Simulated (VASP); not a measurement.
```
C
1.0
    4.25545     0.00000     0.00000
    0.00000     2.45956     0.00000
    0.00000     0.00000    10.39257
C
4
Direct
  0.66657   0.00000   0.50001
  0.83343   0.50000   0.50001
  0.33343   0.00000   0.49999
  0.16657   0.50000   0.49999
```

All values below come from r2SCAN meta-GGA, VASP's PBE PAW potentials (set 64) (plane waves; VASP). Numerical set-up: 520 eV cut-off, 6×10×1 Γ-centred mesh, tetrahedra with Blöchl corrections, potentials C.

The cell holds a wide vacuum, so values per volume refer to the whole cell. The cores are frozen, which limits the accuracy of field gradients.

Task: Give the principal components of the electric field gradient (V/Å²) and the asymmetry η at each nucleus.

Result: 
```
atom    Vxx    Vyy   Vzz     η
----  -----  -----  ----  ----
C1    -16.2  -15.9  32.1  0.01
C2    -16.2  -15.9  32.1  0.01
C3    -16.2  -15.9  32.1  0.01
C4    -16.2  -15.9  32.1  0.01
```

The sheet is flat graphene in a rectangular cell. Ideal graphene has a threefold axis through each atom, so Vxx = Vyy and η = 0. The small split here is a numerical residue of the slightly off-hexagonal cell and the k-mesh.
